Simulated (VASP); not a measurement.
These are optB86b-vdW, VASP's PBE PAW potentials (set 64) (plane waves; VASP) values and carry that method's errors.

Input for VASP

File KPOINTS:
```
K-points
0
G
  11 11 11
```

POSCAR:
```
HgSe
1.0
  0.0000000000   3.1052459940   3.1052459940
  3.1052459940   0.0000000000   3.1052459940
  3.1052459940   3.1052459940   0.0000000000
Hg Se
1 1
Cartesian
  0.0000000000   0.0000000000   0.0000000000
  1.5526229970   1.5526229970   1.5526229970
```

### INCAR
```
SYSTEM=HgSe
PREC=Accurate; ENCUT=520; LREAL=.FALSE.
LASPH=.TRUE.
EDIFF=1E-7; NELM=100; ALGO=Normal
LMAXMIX=6
ISMEAR=-5
GGA=MK; LUSE_VDW=.TRUE.; AGGAC=0.0
PARAM1=0.1234; PARAM2=1.0
ISIF=2
LWAVE=.FALSE.; LCHARG=.TRUE.; LORBIT=11
NEDOS=601
```

POTCAR, in this order: Hg Se (PBE.64 set). Program: vasp_std.

Unless said otherwise, spin-orbit coupling is left out, though it shifts the bands of the heavy elements here.

What does the run give for the energy per atom (σ→0), band gap (on the k-mesh)?

```yaml
energy per atom (σ→0): 0.100 eV/atom
band gap (on the k-mesh): none (metal, semimetal or under 0.01 eV)
```

OSZICAR:
```
...
DAV:   8     0.199143491456E+00    0.98727E-03   -0.14207E-02  1521   0.172E+00    0.194E-01
DAV:   9     0.199334147513E+00    0.19066E-03   -0.21309E-03  1711   0.721E-01    0.718E-02
DAV:  10     0.199341726141E+00    0.75786E-05   -0.19448E-04  1556   0.206E-01    0.313E-02
DAV:  11     0.199330104150E+00   -0.11622E-04   -0.43852E-05  1531   0.790E-02    0.122E-02
DAV:  12     0.199331822010E+00    0.17179E-05   -0.87902E-06  1574   0.438E-02    0.441E-03
DAV:  13     0.199331781801E+00   -0.40209E-07   -0.11030E-06  1506   0.724E-03    0.243E-03
DAV:  14     0.199331823645E+00    0.41844E-07   -0.75444E-08  1048   0.293E-03
   1 F= 0.19933182E+00 E0= 0.19933182E+00  d E =0.000000E+00
```

The compound is HgSe in the zinc blende structure. It was relaxed first, which changed the volume by +7 %.
